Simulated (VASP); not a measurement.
## A VASP 6.6.1 single-point calculation on SrTiO₃

INCAR

```
GGA = PE
NSW = 0
NBANDS = 28
NELM = 98
LWAVE = .FALSE.
LREAL = .FALSE.
IBRION = -1
ENCUT = 520
LCHARG = .FALSE.
EDIFF = 1E-7
PREC = Accurate
ISIF = 2
NELECT = 37
ISMEAR = -1
SIGMA = 0.02
LASPH = .TRUE.
```

KPOINTS

```
KPOINTS created by Atomic Simulation Environment
0
Gamma
6 6 6
0 0 0
```

POSCAR

```
Sr Ti O
 1.0000000000000000
     3.8287144715000001    0.0000000000000000    0.0000000000000000
     0.0000000000000000    3.8287144715000001    0.0000000000000000
     0.0000000000000000    0.0000000000000000    3.8287144715000001
 Sr  Ti  O
   1   1   3
Cartesian
  0.0000000000000000  0.0000000000000000  0.0000000000000000
  1.9143572357499998  1.9143572357499998  1.9143572357499998
  1.9143572357499998  1.9143572357499998  0.0000000000000000
  1.9143572357499998  0.0000000000000000  1.9143572357499998
  0.0000000000000000  1.9143572357499998  1.9143572357499998
```

The recommended PBE PAW datasets give the neutral cell 40 valence electrons.

Command

```
mpirun -np 1 vasp_std
```

Question: Predict the outcome of this run.

Answer: It converged. Results: pressure -51.9 GPa.

OSZICAR

```
N       E                     dE             d eps       ncg     rms          rms(c)
DAV:   1     0.383425666558E+03    0.38343E+03   -0.19276E+04  1120   0.145E+03
DAV:   2    -0.155548827861E+02   -0.39898E+03   -0.38438E+03  1288   0.418E+02
DAV:   3    -0.513285411931E+02   -0.35774E+02   -0.35127E+02  1480   0.121E+02
DAV:   4    -0.533279243562E+02   -0.19994E+01   -0.19925E+01  1720   0.235E+01
DAV:   5    -0.533758080053E+02   -0.47884E-01   -0.47861E-01  1496   0.333E+00    0.245E+01
DAV:   6    -0.492646434907E+02    0.41112E+01   -0.12749E+01  1500   0.456E+01    0.960E+00
DAV:   7    -0.492420620015E+02    0.22581E-01   -0.13914E+00  1480   0.730E+00    0.475E+00
DAV:   8    -0.492799248727E+02   -0.37863E-01   -0.56768E-01  1576   0.644E+00    0.209E+00
DAV:   9    -0.492406325679E+02    0.39292E-01   -0.26965E-01  1564   0.541E+00    0.995E-01
DAV:  10    -0.492322084667E+02    0.84241E-02   -0.45991E-02  1316   0.256E+00    0.311E-01
DAV:  11    -0.492327043380E+02   -0.49587E-03   -0.46137E-03  1420   0.777E-01    0.186E-01
DAV:  12    -0.492322787370E+02    0.42560E-03   -0.16559E-03  1464   0.426E-01    0.436E-02
DAV:  13    -0.492322896508E+02   -0.10914E-04   -0.10666E-04  1372   0.929E-02    0.145E-02
DAV:  14    -0.492323034982E+02   -0.13847E-04   -0.57983E-05  1492   0.498E-02    0.257E-02
DAV:  15    -0.492322926290E+02    0.10869E-04   -0.26438E-05  1572   0.402E-02    0.420E-03
DAV:  16    -0.492322927144E+02   -0.85313E-07   -0.89558E-07  1340   0.684E-03
   1 F= -.49232293E+02 E0= -.49223268E+02  d E =-.180486E-01
```

These settings aren't sound, so the numbers aren't properties of the crystal.

The fault: wrong number of electrons.

On sound settings PBE gives a gap of 1.96 eV on its mesh and a pressure of 17.8 GPa for the intended cell.

The VASP run behind this (5 atoms in its input) needed 35 s of wall time on one MPI rank of Intel Xeon Platinum 8488C. The host was shared, so the time is rough.
